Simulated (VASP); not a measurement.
Cd2O3, 5 atoms in the cell. The structure is trigonal, space group P-3m1 (No. 164). The conventional cell has a = 4.013 Å, b = 4.013 Å, c = 4.845 Å, α = 90.00°, β = 90.00°, γ = 120.00°. Cd (site symmetry 3m) is surrounded by 8 O at 2.36 to 2.59 Å and 3 Cd at 2.67 Å. O (site symmetry -3m) is surrounded by 6 Cd at 2.41 Å. O (site symmetry 3m) has 5 Cd at 2.36 to 2.59 Å and 3 O at 2.61 Å as nearest neighbours. The cell was built by a generator and needn't be a form met in nature.

```yaml
Program: VASP 6.6.1
Task: relaxation of cell and atoms
Functional: PBE
Potentials_or_basis: VASP PAW PBE potentials, release 64 (Cd, O)
Cutoff: 600 eV
k_mesh: 6 × 6 × 4
Occupations: gaussian, width 0.1 eV
Spin: no spin polarisation
Dipole_correction: no
Further_INCAR_settings: ALGO = Fast; EDIFF = 1e-07; IBRION = 2; EDIFFG = -0.04; NSW = 90; ISIF = 3
```

Potentials or basis: VASP PAW PBE potentials, release 64 (Cd, O).

The run is started by

```sh
$ cat potpaw_PBE.64/Cd/POTCAR potpaw_PBE.64/O/POTCAR > POTCAR
$ mpirun -np 1 vasp_std > vasp.out
```

Hardware: 1 thread of AMD EPYC 9R14 (Zen 4), on a shared host.

Task: How long does it take, and how much memory?

Result: Run time: 8.7 min on 1 thread of AMD EPYC 9R14 (Zen 4), with other jobs on the host, peak memory 0.19 GiB. Counts: scf iterations 265, k points 24, ion steps 24.
